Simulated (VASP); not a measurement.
VASP runs on PbF2 (space group Fm-3m) share one base input (PBE0 hybrid, plane waves, VASP's PBE PAW potentials (set 64)) and change the settings named in each case.

**POSCAR**
```
PbF2
1
    0.0000000000     2.9307370000     2.9307370000
    2.9307370000     0.0000000000     2.9307370000
    2.9307370000     2.9307370000     0.0000000000
Pb F
1 2
Direct
  0.0000000000   0.0000000000   0.0000000000
  0.7500000000   0.7500000000   0.7500000000
  0.2500000000   0.2500000000   0.2500000000
```

### INCAR
```
# general
SYSTEM   = PbF2
PREC     = Accurate
ENCUT    = 400   # plane-wave cut-off (eV)
LREAL    = .False.
LASPH    = .True.   # aspherical one-centre terms
ISYM     = 3

# electronic loop
EDIFF    = 1E-6
NELM     = 100
ALGO     = Normal   # blocked Davidson
LMAXMIX  = 4   # l cut-off of mixed one-centre charges

# smearing
ISMEAR   = 0   # Gaussian
SIGMA    = 0.01

# functional
GGA      = PE   # PBE
LHFCALC  = .True.
AEXX     = 0.25
HFRCUT   = -1
PRECFOCK = Fast

# ions
ISIF     = 2

# output
LWAVE    = .False.
LCHARG   = .False.
```

KPOINTS:
```
Automatic mesh
0
Gamma
5 5 5
0 0 0
```

POTCAR, in this order: Pb_d F (PBE.64 set). Program: vasp_std.

```
change                                                                         E(σ→0) (eV/atom)  pressure (GPa)
-----------------------------------------------------------------------------  ----------------  --------------
base run                                                                                -6.3566           -3.07
AEXX removed, HFRCUT removed, ISYM removed, LHFCALC removed, PRECFOCK removed           -4.7757           -1.75
HFRCUT removed, HFSCREEN = 0.2                                                          -5.9719           -2.92
KPOINTS 2×2×2 Γ-centred mesh                                                            -6.3399           -2.50
KPOINTS 3×3×3 Γ-centred mesh                                                            -6.3554           -3.19
KPOINTS 4×4×4 Γ-centred mesh                                                            -6.3566           -3.09
KPOINTS 6×6×6 Γ-centred mesh                                                            -6.3560           -3.12
ENCUT = 320                                                                             -6.4423          -31.80
ENCUT = 460                                                                             -6.3384            2.39
KPOINTS 2×2×2 Γ-centred mesh shifted by (0.5, 0.5, 0.5)                                 -6.3584           -3.06
base repeated                                                                           -6.3566           -3.07
```
 Energies of different potentials or functionals have different zeros.  Unless said otherwise, spin-orbit coupling is left out, though it shifts the bands of the heavy elements here. The base run's pressure lies -5.47 GPa from that at 460 eV (Pulay error).

Left out are runs that ran out of time, are held back, or changed the cell or the kind of run, fixed moments of cells without a moment, rows past the twelfth, gaps on odd meshes, pressures of charged cells and columns that move by less than the noise.

The structure comes from a computed database's PbF2 entry; how it stands against other phases isn't given here. The cell was not relaxed at this level, its lattice was scaled by up to 2.5 %.
